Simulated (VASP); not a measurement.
A run of VASP 6.6.1:

File INCAR:

```
  PREC = Accurate
  ENCUT = 520
  EDIFF = 1E-7
  ISMEAR = 1
  SIGMA = 0.0331
  LREAL = F
  LASPH = T
  NELM = 80
  ALGO = Normal
  ISIF = 2
  LWAVE = F
  LCHARG = F
  GGA = PE
  NBANDS = 26
```

Contents of KPOINTS:

```
regular mesh
0
Gamma
  4 4 4
```

File POSCAR:

```
LaIO3
1.0
    4.4035744709      0.0000000000      0.0000000000
    0.0000000000      4.4035744709      0.0000000000
    0.0000000000      0.0000000000      4.4035744709
O La I
3 1 1
Direct
    0.5000000000      0.5000000000      0.0000000000
    0.0000000000      0.5000000000      0.5000000000
    0.5000000000      0.0000000000      0.5000000000
    0.0000000000      0.0000000000      0.0000000000
    0.5000000000      0.5000000000      0.5000000000
```

Potentials or basis: VASP PAW PBE potentials, release 64 (O, La, I).

Command:

```bash
$ cat potpaw_PBE.64/O/POTCAR potpaw_PBE.64/La/POTCAR potpaw_PBE.64/I/POTCAR > POTCAR
$ mpirun -np 1 vasp_std > vasp.out
```

Hardware: 1 thread of Intel(R) Xeon(R) Platinum 8488C (Sapphire Rapids), with other jobs on the host.

**Question.** Estimate the wall time of this run.

**Answer.** Run time: 83 s on 1 thread of Intel(R) Xeon(R) Platinum 8488C (Sapphire Rapids) (shared host), peak memory 0.22 GiB. Counts: scf iterations 39, k points 10.
